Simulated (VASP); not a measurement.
Method: LDA (Ceperley-Alder, Perdew-Zunger), VASP's LDA PAW potentials (set 64) (plane waves; VASP).

The input files of a VASP run:

POSCAR:
```
VS2
1
    3.0982009575    -0.0000000000     0.0000000000
   -1.5491004787     2.6831204978    -0.0000000000
    0.0000000000    -0.0000000000     5.5237097400
V S
1 2
Direct
  0.0000000000   0.0000000000   0.0000000000
  0.6666670000   0.3333330000   0.7363421452
  0.3333330000   0.6666670000   0.2636578548
```

INCAR:
```
# general
SYSTEM  = VS2
PREC    = Accurate
ENCUT   = 400
LREAL   = .FALSE.   # projection in real space or not
LASPH   = .TRUE.   # aspherical one-centre terms

# electronic loop
EDIFF   = 1E-6   # SCF stop (eV)
NELM    = 100
ALGO    = Normal   # blocked Davidson
LMAXMIX = 4   # l cut-off of mixed one-centre charges

# smearing
ISMEAR  = 1   # Methfessel-Paxton
SIGMA   = 0.1

# spin
ISPIN   = 2

# ions
IBRION  = 2
NSW     = 60   # most ionic steps
ISIF    = 3
EDIFFG  = -0.02

# output
LWAVE   = .FALSE.
LCHARG  = .FALSE.
LORBIT  = 10
```

**KPOINTS**
```
Regular mesh
0
Gamma
10 10 5
```

POTCAR, in this order: V_sv S (LDA.64 set). Program: vasp_std. The INCAR's line for the spin-polarised start is left out here.

**Question.** What will the output report for the number of irreducible k-points (NKPTS), number of bands (NBANDS), largest plane-wave count, number of space-group operations, FFT grid (NGX, NGY, NGZ)?

**Answer.** 
- number of irreducible k-points (NKPTS) = 58
- number of bands (NBANDS) = 16
- largest plane-wave count = 846
- number of space-group operations = 12
- FFT grid (NGX, NGY, NGZ) = 20 × 20 × 36

The structure comes from a computed database's VS2 entry (P-3m1); how it stands against other phases isn't given here. This run relaxes it. Symmetry was kept, so distortions that lower it aren't found. The start is the result of an earlier pass.
